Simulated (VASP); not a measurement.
MoSeS, here a bilayer of one MoS₂ layer on one MoSe₂ layer (not a Janus sheet): the band gap from VASP (plane waves, PAW) at several levels of theory. Gaps are without spin-orbit coupling. Each level names its cell: its own relaxed one, PBE's, or the starting one. A gap is the smallest over the k-mesh and a band path; hybrids may have named points in place of the path, and GW has the mesh alone. The cell holds a vacuum whose width changed in relaxation: the cell is 20.9 Å tall in LDA, 16.4 Å in PBEsol and 22.1 Å in PBE. The layers' spacing and in-plane strain differ too, so the gaps' differences aren't due to the functional alone.

```csv
level,band gap (eV)
LDA (own cell),0.89
PBEsol (own cell),0.92
HSE06 (PBE cell),1.12
```

The cell of the LDA (own cell) run:

```xyz
6
Lattice="3.1814 0.0000 0.0000 -1.5907 2.7552 0.0000 0.0000 0.0000 20.8759" Properties=species:S:1:pos:R:3 pbc="T T T"
Mo     0.0000     1.8368     3.1997
Mo     1.5907     0.9184     9.3646
Se     0.0000     1.8368    11.0480
Se     0.0000     1.8368     7.6775
S      1.5907     0.9184     1.6688
S      1.5907     0.9184     4.7349
```

Only levels that ran to the end are used. Left out are those held back, those with too coarse a band path, GW runs whose mesh misses a band edge, hybrids' fits of cells that aren't cubic and levels without matching references; a question may draw on a part of the rest.

The cell is a sheet or thin cut with vacuum, built from a database entry that may be metastable or hypothetical.
